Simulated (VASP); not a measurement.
MoSe2 (2H layered) relaxed at rising pressure, in one space group throughout; other phases were not tried. The pressures are those reached. Calculation: LDA (Ceperley-Alder, Perdew-Zunger), VASP's LDA PAW potentials (set 64) (plane waves; VASP).

```
P (GPa)  V (Å³/atom)   k-mesh
-------  -----------  -------
0.00          19.399    8×8×2
5.02          18.033    8×8×2
10.00         17.210    8×8×2
20.00         16.092    8×8×2
29.89         15.263  12×12×3
```

A change of mesh leaves a small step in the series.

Task: Fit an equation of state and predict the volume at 45.00 GPa.

Result: Least squares on the third-order Birch-Murnaghan form, P = (3B0/2)(y⁷ − y⁵)[1 + (3/4)(B′ − 4)(y² − 1)] with y = (V0/V)^(1/3), gives V0 = 19.359 Å³/atom, B0 = 58 GPa and B′ = 6.7, and so 14.397 Å³/atom. The run gave 14.308 Å³/atom, -0.6 % from the fit.

Pressures at which the relaxation failed are left out.

The compound is MoSe2 in the 2H layered structure.
